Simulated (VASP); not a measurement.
# A slab model of the (1 0 1) face of SrLi2SnS4, part 3 of 5

Aim: model the (1 0 1) face of SrLi2SnS4 by a slab and find how far its highest filled level lies below the vacuum. The start is a cell from a database of measured crystal structures.

VASP 6.6.1, plane waves and PAW; the level of theory is named at each step.

So far. Step 2 (The bulk reference): Energy at zero smearing: -37.85879 eV.

## 4. Going on with the relaxation

Level of this step: PBE with D3(BJ); plane waves and PAW (Li, S, Sr_sv, Sn) (VASP).

The relaxation goes on from where it stopped.

Input file INCAR:

```
SYSTEM = SrLi2SnS4
PREC = Normal
ENCUT = 300
EDIFF = 1E-05
NELM = 120
ISMEAR = 0
SIGMA = 0.05
LREAL = Auto
ALGO = Fast
GGA = PE
IVDW = 12
NBANDS = 84
LORBIT = 11
LWAVE = .FALSE.
LCHARG = .FALSE.
NCORE = 4
LASPH = .TRUE.
IBRION = 1
NSW = 40
ISIF = 2
EDIFFG = -0.03
POTIM = 0.3
MAXMIX = 40
IDIPOL = 3
LDIPOL = .TRUE.
DIPOL = 0.5 0.5 0.508
```

Input file POSCAR:

```
SrLi2SnS4
1.0
    6.1518144884      0.0000000000      0.0000000000
    2.5478143123      5.5994163741      0.0000000000
    0.0000000000      0.0000000000     29.1946039690
Li S Sr Sn
6 12 3 3
Selective dynamics
Direct
    0.3535676400      0.3535676400      0.2568967900  F F F
    0.0607029300      0.0607029300      0.3441788400  F F F
    0.7678382100      0.7678382100      0.4314608900  F F F
    0.4741117697      0.4755526943      0.5182095991  T T T
    0.1858749927      0.1803174582      0.6043422314  T T T
    0.8932549195      0.8881086963      0.6992434434  T T T
    0.1918294200      0.7786294200      0.2792305200  F F F
    0.6356411500      0.2224411500      0.3218451100  F F F
    0.0217233900      0.4349233900      0.3816647400  F F F
    0.3936177500      0.8068177500      0.3939750000  F F F
    0.6060999900      0.1928999900      0.4537946300  F F F
    0.0499117200      0.6367117200      0.4964092200  F F F
    0.4283999643      0.8483027213      0.5554573357  T T T
    0.8066542922      0.2280438030      0.5682313041  T T T
    0.0225893319      0.6064184389      0.6300277732  T T T
    0.4739993326      0.0391755519      0.6692090668  T T T
    0.8284116594      0.2670944766      0.7326956283  T T T
    0.2464424257      0.6326324191      0.7417729072  T T T
    0.7071352800      0.7071352800      0.3005378200  F F F
    0.1214058500      0.1214058500      0.4751019200  F F F
    0.5415392497      0.5320998943      0.6509419955  T T T
    0.4142705700      0.4142705700      0.3878198700  F F F
    0.8236063610      0.8316265461      0.5629701818  T T T
    0.1823629692      0.3018528061      0.7209392838  T T T
```

Input file KPOINTS:

```
Automatic mesh
0
Gamma
3 3 1
0 0 0
```

Potentials, in the order of the species: Li, S, Sr_sv and Sn (PBE family, release 64).

Started as:

```bash
$ mpirun -np 4 vasp_std
```

Log:

```text
[... set-up lines as in an earlier step ...]
 entering main loop
       N       E                     dE             d eps       ncg     rms          rms(c)
DAV:   1     0.681380450403E+03    0.68138E+03   -0.35079E+04   896   0.733E+02
DAV:   2    -0.156402714482E+02   -0.69702E+03   -0.67469E+03  1080   0.203E+02
DAV:   3    -0.106149327876E+03   -0.90509E+02   -0.89734E+02  1080   0.700E+01
DAV:   4    -0.110140183215E+03   -0.39909E+01   -0.39740E+01  1184   0.168E+01
DAV:   5    -0.110425314683E+03   -0.28513E+00   -0.28500E+00  1496   0.328E+00    0.281E+01
RMM:   6    -0.103943016214E+03    0.64823E+01   -0.10257E+01   840   0.581E+00    0.182E+01
RMM:   7    -0.103533804496E+03    0.40921E+00   -0.11693E+01   873   0.611E+00    0.636E+00
RMM:   8    -0.103133564370E+03    0.40024E+00   -0.20568E+00   868   0.303E+00    0.147E+00
RMM:   9    -0.103133052313E+03    0.51206E-03   -0.20075E-01  1151   0.114E+00    0.948E-01
RMM:  10    -0.103137710139E+03   -0.46578E-02   -0.67604E-02  1296   0.515E-01    0.448E-01
RMM:  11    -0.103139358456E+03   -0.16483E-02   -0.26991E-02  1265   0.322E-01    0.211E-01
RMM:  12    -0.103140943512E+03   -0.15851E-02   -0.10638E-02  1341   0.188E-01    0.148E-01
RMM:  13    -0.103142091858E+03   -0.11483E-02   -0.48138E-03  1342   0.128E-01    0.764E-02
RMM:  14    -0.103142931543E+03   -0.83968E-03   -0.35070E-03  1345   0.100E-01    0.551E-02
RMM:  15    -0.103143579326E+03   -0.64778E-03   -0.14100E-03  1296   0.684E-02    0.262E-02
RMM:  16    -0.103143982178E+03   -0.40285E-03   -0.77346E-04  1286   0.511E-02    0.243E-02
RMM:  17    -0.103144230227E+03   -0.24805E-03   -0.38693E-04  1277   0.386E-02    0.173E-02
RMM:  18    -0.103144409640E+03   -0.17941E-03   -0.23768E-04  1082   0.285E-02    0.945E-03
RMM:  19    -0.103144523343E+03   -0.11370E-03   -0.12440E-04   971   0.214E-02    0.569E-03
RMM:  20    -0.103144658513E+03   -0.13517E-03   -0.74936E-05   847   0.166E-02    0.366E-03
RMM:  21    -0.103144735779E+03   -0.77266E-04   -0.38511E-05   734   0.127E-02    0.201E-03
RMM:  22    -0.103144770005E+03   -0.34226E-04   -0.17194E-05   658   0.102E-02    0.196E-03
RMM:  23    -0.103144787378E+03   -0.17373E-04   -0.18224E-05   602   0.881E-03    0.789E-04
RMM:  24    -0.103144796573E+03   -0.91945E-05   -0.14252E-05   565   0.764E-03
   1 F= -.10892154E+03 E0= -.10892154E+03  d E =-.108922E+03
 BRION: g(F)=  0.322E-03 g(S)=  0.000E+00
 bond charge predicted
       N       E                     dE             d eps       ncg     rms          rms(c)
DAV:   1    -0.103144989148E+03   -0.20177E-03   -0.65931E-03   856   0.178E-01    0.656E-02
RMM:   2    -0.103144966687E+03    0.22461E-04   -0.40041E-04   800   0.529E-02    0.210E-02
RMM:   3    -0.103145001124E+03   -0.34437E-04   -0.90263E-05   824   0.238E-02    0.153E-02
RMM:   4    -0.103145015408E+03   -0.14284E-04   -0.19143E-05   549   0.991E-03    0.104E-02
RMM:   5    -0.103145018512E+03   -0.31038E-05   -0.56523E-06   520   0.584E-03
   2 F= -.10892178E+03 E0= -.10892178E+03  d E =-.237754E-03
 BRION: g(F)=  0.977E-04 g(S)=  0.000E+00 retain N=  1 mean eig= 1.52
 eig:   1.523
 reached required accuracy - stopping structural energy minimisation
```

The job ended after 56 s (4 MPI ranks of Intel Xeon 6975P-C (Granite Rapids), shared host; peak memory 0.77 GiB).

OUTCAR, selected parts (step 4):

```text
The static configuration has the point symmetry C_1 .

 Found      5 irreducible k-points:

   NELECT =     120.0000    total number of electrons

 Edisp (eV)   -5.77675

 dipolmoment           0.000000      0.000000      0.435431 electrons x Angstroem

 E-fermi :  -0.5623

 k-point     1 :       0.0000    0.0000    0.0000
  band No.  band energies     occupation
    ...
     56      -1.6086      2.00000
     57      -1.4961      2.00000
     58      -1.2973      2.00000
     59      -1.1925      2.00000
     60      -0.9082      2.00000
     61       0.9609      0.00000
     62       1.0688      0.00000
     63       1.2736      0.00000
     64       1.7446      0.00000
     65       2.1875      0.00000
    ...

 k-point     2 :       0.3333    0.0000    0.0000
  band No.  band energies     occupation
    ...
     56      -1.7103      2.00000
     57      -1.5984      2.00000
     58      -1.4805      2.00000
     59      -1.3318      2.00000
     60      -0.8482      2.00000
     61       1.0699      0.00000
     62       1.2959      0.00000
     63       1.4690      0.00000
     64       1.6558      0.00000
     65       2.2244      0.00000
    ...

 Edisp (eV)   -5.77676

  Total      -2.92238    -2.17774    -1.24768    -2.03810    -0.33632    -0.64136
  in kB      -4.65585    -3.46951    -1.98777    -3.24704    -0.53582    -1.02180
  external pressure =       -3.37 kB  Pullay stress =        0.00 kB

 POSITION                                       TOTAL-FORCE (eV/Angst)
 -----------------------------------------------------------------------------------
      3.07591      1.97977      7.50000         0.232548      0.661703      0.757903
      0.52809      0.33990     10.04816         0.001167     -0.284645     -0.115752
      6.67991      4.29945     12.59633        -0.031941     -0.001877      0.005454
      4.12824      2.66294     15.12879         0.000437      0.004061     -0.002910
      1.60271      1.00972     17.64346        -0.004956      0.002718     -0.000652
      7.75814      4.97341     20.41407         0.009060      0.015718     -0.002817
      3.16390      4.35987      8.15202        -0.105285     -0.301891     -0.740362
      4.47709      1.24554      9.39614         0.319838     -0.665095     -0.922671
      1.24174      2.43532     11.14255        -0.615408     -0.007799     -0.027555
      4.47709      4.51771     11.50194         0.337042      0.416626      0.206099
      4.22009      1.08013     13.24835         0.134878     -0.274154      0.339290
      1.92927      3.56521     14.49247         0.037928     -0.099532     -0.120033
      4.79642      4.75021     16.21655        -0.009120      0.007066      0.003338
      5.54364      1.27736     16.58951         0.006057      0.009391      0.003874
      1.68428      3.39518     18.39423         0.003722     -0.002335      0.009931
      3.01615      0.21921     19.53665         0.009605     -0.000889     -0.018015
      5.77592      1.49569     21.39053        -0.026180      0.005853     -0.006667
      3.12847      3.54379     21.65604         0.003283      0.025242      0.000520
      6.15181      3.95954      8.77408        -0.110080      0.124910      0.785855
      1.05619      0.67980     13.87041        -0.013299     -0.002835     -0.055651
      4.68708      2.97983     19.00418        -0.002513      0.013818      0.007577
      3.60400      2.31967     11.32225        -0.168568      0.348323     -0.082258
      7.18549      4.65665     16.43398        -0.004128      0.000501     -0.020455
      1.89028      1.68975     21.04738        -0.004084      0.005122     -0.004043
 -----------------------------------------------------------------------------------
    total drift:                               -0.016141      0.022680     -0.023615

  FREE ENERGIE OF THE ION-ELECTRON SYSTEM (eV)
  ---------------------------------------------------
  free  energy   TOTEN  =      -108.9217822560 eV

  energy  without entropy=     -108.9217822560  energy(sigma->0) =     -108.92178226

 reached required accuracy - stopping structural energy minimisation

 vacuum level on the upper side and lower side of the slab         4.965         2.663

 total charge
# of ion       s       p       d       tot
------------------------------------------
    1        0.070   0.102   0.000   0.171
    2        0.085   0.153   0.000   0.238
    3        0.085   0.153   0.000   0.237
    4        0.086   0.156   0.000   0.242
    5        0.085   0.153   0.000   0.238
    6        0.086   0.153   0.000   0.239
    7        1.321   2.378   0.000   3.698
    8        1.329   2.436   0.000   3.765
    9        1.331   2.438   0.000   3.769
   10        1.332   2.435   0.000   3.767
   11        1.332   2.437   0.000   3.770
   12        1.333   2.429   0.000   3.762
   13        1.334   2.430   0.000   3.764
   14        1.334   2.427   0.000   3.761
   15        1.335   2.421   0.000   3.756
   16        1.338   2.416   0.000   3.755
   17        1.356   2.367   0.000   3.723
   18        1.356   2.356   0.000   3.712
   19        2.002   5.747   0.163   7.913
   20        2.001   5.761   0.173   7.934
   21        2.002   5.763   0.184   7.950
   22        1.284   1.784   0.406   3.474
   23        1.287   1.707   0.371   3.365
   24        1.342   1.665   0.337   3.344
--------------------------------------------------
tot         26.448  52.268   1.633  80.349

[... 8 parts as in an earlier step ...]

[... 4 further parts left out ...]
```

No atom moved by 0.005 Å in the relaxation.

A gap read on the k-mesh alone can miss the band edges.

This step gave:

```
electronic cycles              : 29
electrons                      : 120
free energy (TOTEN)            : -108.9218 eV
Fermi energy                   : -0.5623 eV
dipole moment                  : 0, 0, 0.4354 e·Å
gap on the k-mesh              : 1.784 eV
least direct gap on the k-mesh : 1.869 eV
```

The run ended after 2 ionic steps, 0.000 eV below its first step, once the forces on the free atoms met EDIFFG = -0.03.

Only the dipole across the slab is computed (IDIPOL = 3); zeros along the plane are no results.

VASP counts the dipole in electrons times Å, so a positive number points the physical dipole along −c.

(Continued in part 4 of 5.)

[Lines on the potential files, build, host, timing and source positions are cut from VASP's logs without a mark.]

[Logs are printed without paths, hosts, clocks, repeated set-up lines and the standing remarks that a program may print on its own settings, such as how far it seeks lower states.]

[Hosts, paths, dates, database ids (printed as entryN), source tags and the programs' standing remarks are cut or masked in the printed files.]

[In band tables of VASP the shares of atoms and orbitals are scaled to a sum of 1 inside the atoms' spheres.]

[Runs that stopped without an error message from VASP are left out.]
